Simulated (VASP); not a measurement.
Input:

```xyz
3
Lattice="0.0000 3.6014 3.6014 3.6014 0.0000 3.6014 3.6014 3.6014 0.0000" Properties=species:S:1:pos:R:3 pbc="T T T"
K      5.4021     5.4021     5.4021
K      1.8007     1.8007     1.8007
S      0.0000     0.0000     0.0000
```

Calculation: LDA (Ceperley-Alder, Perdew-Zunger), VASP's LDA PAW potentials (set 64) (plane waves; VASP 6.6.1). Settings: 400 eV cut-off, 5×5×5 Γ-centred mesh, Gaussian smearing of 0.010 eV, potentials K_sv S.

The dielectric response may not be converged in the k-mesh; for small gaps it tends to come out too large.

### Question
The job: K$_{2}$S (space group Fm-3m), 3 atoms, LDA, DFPT for ε and Born charges (no phonon modes), 400 eV, 5×5×5 Γ-centred mesh. Roughly how much core time does it take on a busy server core?

### Answer
About 6 core-minutes (one run on a shared machine, a rough figure). It had 10 irreducible k-points, 16 bands, up to 1714 plane waves and 197 electronic steps.

The structure comes from a computed database's K2S entry (Fm-3m); how it stands against other phases isn't given here. It was relaxed first, which changed the volume by -8 %.
